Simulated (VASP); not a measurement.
Level of theory: LDA (Ceperley-Alder, Perdew-Zunger), VASP's LDA PAW potentials (set 64) (plane waves; VASP 6.6.1).

A VASP calculation is set up with these files.

File POSCAR:
```
Mg2Sn
1.0
  0.0000000000   3.3253102027   3.3253102027
  3.3253102027   0.0000000000   3.3253102027
  3.3253102027   3.3253102027   0.0000000000
Mg Sn
2 1
Cart
  1.6626551013   1.6626551013   1.6626551013
  4.9879653041   4.9879653041   4.9879653041
  3.3253102027   3.3253102027   0.0000000000
```

### INCAR
```
IBRION=2   ! conjugate gradients
EDIFF=1E-6
ALGO=Normal
ISIF=3
LASPH=.True.   ! aspherical one-centre terms
LMAXMIX=4   ! l cut-off of mixed one-centre charges
LWAVE=.False.
NSW=40   ! most ionic steps
ISMEAR=1   ! Methfessel-Paxton
SIGMA=0.1
SYSTEM=Mg2Sn
EDIFFG=-0.02
LREAL=.False.   ! projection in real space or not
NELM=100   ! most electronic steps
ENCUT=500
PREC=Accurate
LCHARG=.False.
```

### KPOINTS
```
kpoints
0
gamma
8 8 8
0 0 0
```

POTCAR, in this order: Mg Sn_d (LDA.64 set). Program: vasp_std.

The run wrote:

### OUTCAR
```
 ion  position               nearest neighbor table
   1  0.250  0.250  0.250-   3 2.88   3 2.88   3 2.88   3 2.88   2 3.33   2 3.33   2 3.33   2 3.33
                             2 3.33   2 3.33
   2  0.750  0.750  0.750-   3 2.88   3 2.88   3 2.88   3 2.88   1 3.33   1 3.33   1 3.33   1 3.33
                             1 3.33   1 3.33
   3  0.000  0.000  0.000-   2 2.88   2 2.88   2 2.88   1 2.88   2 2.88   1 2.88   1 2.88   1 2.88
  LATTYP: Found a face centered cubic cell.
 ALAT       =     6.6506204054
 Subroutine PRICEL returns:
 Original cell was already a primitive cell.
 Subroutine GETGRP returns: Found 48 space group operations
The static configuration has the point symmetry O_h .
The dynamic configuration has the point symmetry O_h .
 Subroutine INISYM returns: Found 48 space group operations
 Subroutine IBZKPT returns following result:
 Found     29 irreducible k-points:

 Following reciprocal coordinates:
            Coordinates               Weight
  0.000000  0.000000  0.000000      1.000000
  0.125000  0.000000  0.000000      8.000000
  0.250000  0.000000  0.000000      8.000000
  0.375000  0.000000  0.000000      8.000000
  0.500000  0.000000  0.000000      4.000000
  0.125000  0.125000  0.000000      6.000000
  0.250000  0.125000  0.000000     24.000000
  0.375000  0.125000  0.000000     24.000000
  0.500000  0.125000  0.000000     24.000000
 -0.375000  0.125000  0.000000     24.000000
 -0.250000  0.125000  0.000000     24.000000
 -0.125000  0.125000  0.000000     12.000000
  0.250000  0.250000  0.000000      6.000000
  0.375000  0.250000  0.000000     24.000000
  0.500000  0.250000  0.000000     24.000000
 -0.375000  0.250000  0.000000     24.000000
 -0.250000  0.250000  0.000000     12.000000
  0.375000  0.375000  0.000000      6.000000
  0.500000  0.375000  0.000000     24.000000
 -0.375000  0.375000  0.000000     12.000000
  0.500000  0.500000  0.000000      3.000000
...
```

**OSZICAR**
```
       N       E                     dE             d eps       ncg     rms          rms(c)
DAV:   1     0.893050705851E+02    0.89305E+02   -0.85220E+03   759   0.144E+03
DAV:   2    -0.203796727431E+01   -0.91343E+02   -0.88970E+02   769   0.313E+02
DAV:   3    -0.911334474105E+01   -0.70754E+01   -0.70158E+01   939   0.850E+01
DAV:   4    -0.930646176726E+01   -0.19312E+00   -0.19305E+00   896   0.155E+01
DAV:   5    -0.931367796284E+01   -0.72162E-02   -0.72161E-02  1045   0.270E+00    0.348E+00
DAV:   6    -0.901848304218E+01    0.29519E+00   -0.31660E-01   899   0.243E+00    0.190E+00
DAV:   7    -0.893426023426E+01    0.84223E-01   -0.24054E-01   934   0.321E+00    0.447E-01
DAV:   8    -0.893315524896E+01    0.11050E-02   -0.14726E-02   909   0.159E+00    0.168E-01
DAV:   9    -0.893303411187E+01    0.12114E-03   -0.11258E-03   929   0.471E-01    0.348E-02
DAV:  10    -0.893300218968E+01    0.31922E-04   -0.11025E-04   911   0.658E-02    0.133E-02
DAV:  11    -0.893300326526E+01   -0.10756E-05   -0.19635E-05   939   0.449E-02    0.839E-03
DAV:  12    -0.893300281791E+01    0.44735E-06   -0.96546E-07   544   0.138E-02
   1 F= -.89330028E+01 E0= -.89332197E+01  d E =-.893300E+01
```

**OUTCAR**
```
------------------------ aborting loop because EDIFF is reached ----------------------------------------
  FORCE on cell =-STRESS in cart. coord.  units (eV):
  Direction    XX          YY          ZZ          XY          YZ          ZX
  --------------------------------------------------------------------------------------
  Total        0.0057585      0.0057585      0.0057585      0.0000000      0.0000000     -0.0000000
  in kB        0.1254556      0.1254556      0.1254556      0.0000000      0.0000000     -0.0000000
  external PRESSURE =       0.1254556 kB  Pullay stress =       0.0000000 kB
  volume of cell :       73.54
      direct lattice vectors                 reciprocal lattice vectors
     0.000000000  3.325310203  3.325310203    -0.150361912  0.150361912  0.150361912
     3.325310203  0.000000000  3.325310203     0.150361912 -0.150361912  0.150361912
     3.325310203  3.325310203  0.000000000     0.150361912  0.150361912 -0.150361912
  FREE ENERGIE OF THE ION-ELECTRON SYSTEM (eV)
  ---------------------------------------------------
  free  energy   TOTEN  =        -8.9330028179 eV

  energy  without entropy=       -8.9336533288  energy(sigma->0) =       -8.93321965

 reached required accuracy - stopping structural energy minimisation
```
(Selected blocks of OUTCAR.)

The compound is Mg2Sn in the antifluorite structure. It was relaxed first.
